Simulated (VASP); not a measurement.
Consider the following.

```
CELL_PARAMETERS angstrom
      1.58463    -2.74466     0.00000
      1.58463     2.74466     0.00000
      0.00000     0.00000     3.54693
ATOMIC_POSITIONS crystal
  Zr 0.00000 0.00000 0.00000
  B  0.33333 0.66667 0.50000
  B  0.66667 0.33333 0.50000
```

The numbers are results of PBE GGA, VASP's PBE PAW potentials (set 64) (plane waves; VASP 6.6.1), not measurements. Run with 600 eV cut-off, 18×18×12 Γ-centred mesh, first-order Methfessel-Paxton smearing of 0.10 eV, potentials Zr_sv B.

Each row applies one change to this cell, which was relaxed at other settings and keeps the small stress of the first row; at a fixed cut-off the stress holds a Pulay part, so it need not integrate to ΔE exactly. Stress is in GPa, positive when the cell is compressed.

| change | ΔE (meV/atom) | σxx | σyy | σzz | largest shear component, with its sign (GPa) | largest force (eV/Å) |
|---|---|---|---|---|---|---|
| none | 0.0 | 0.31 | 0.31 | -0.28 | 0.00 | 0.000 |
| biaxial strain of +0.5 % in the xy plane | 0.7 | -2.72 | -2.72 | -1.45 | 0.00 | 0.000 |
| biaxial strain of -0.5 % in the xy plane | 1.3 | 3.48 | 3.48 | 0.95 | 0.00 | 0.000 |
| biaxial strain of +1.0 % in the xy plane | 3.4 | -5.63 | -5.63 | -2.56 | 0.00 | 0.000 |
| biaxial strain of -1.0 % in the xy plane | 4.6 | 6.79 | 6.79 | 2.24 | 0.00 | 0.000 |
| biaxial strain of +1.5 % in the xy plane | 7.9 | -8.41 | -8.41 | -3.62 | 0.00 | 0.000 |
| biaxial strain of -1.5 % in the xy plane | 10.1 | 10.25 | 10.25 | 3.58 | 0.00 | 0.000 |
| biaxial strain of +2.0 % in the xy plane | 14.2 | -11.07 | -11.07 | -4.63 | 0.00 | 0.000 |
| biaxial strain of -2.0 % in the xy plane | ___ | ___ | ___ | ___ | ___ | ___ |
| biaxial strain of +2.5 % in the xy plane | ___ | ___ | ___ | ___ | ___ | ___ |
| biaxial strain of -2.5 % in the xy plane | 27.7 | 17.60 | 17.60 | 6.47 | 0.00 | 0.000 |
| biaxial strain of +3.0 % in the xy plane | 32.0 | -16.02 | -16.02 | -6.54 | 0.00 | 0.000 |
| biaxial strain of -3.0 % in the xy plane | 39.9 | 21.51 | 21.51 | 8.03 | 0.00 | 0.000 |

Question: Some entries are withheld; supply them.

Answer: 
- biaxial strain of +2.5 % in the xy plane, ΔE (meV/atom): 22.2
- biaxial strain of +2.5 % in the xy plane, σxx: -13.61
- biaxial strain of +2.5 % in the xy plane, σyy: -13.61
- biaxial strain of +2.5 % in the xy plane, σzz: -5.60
- biaxial strain of +2.5 % in the xy plane, largest shear component, with its sign (GPa): 0.00
- biaxial strain of +2.5 % in the xy plane, largest force (eV/Å): 0.000
- biaxial strain of -2.0 % in the xy plane, ΔE (meV/atom): 17.7
- biaxial strain of -2.0 % in the xy plane, σxx: 13.85
- biaxial strain of -2.0 % in the xy plane, σyy: 13.85
- biaxial strain of -2.0 % in the xy plane, σzz: 4.99
- biaxial strain of -2.0 % in the xy plane, largest shear component, with its sign (GPa): 0.00
- biaxial strain of -2.0 % in the xy plane, largest force (eV/Å): 0.000

Failed runs are left out, and for metals the shear rows, which the mesh's noise covers.

The compound is ZrB2 in the AlB2 type structure.
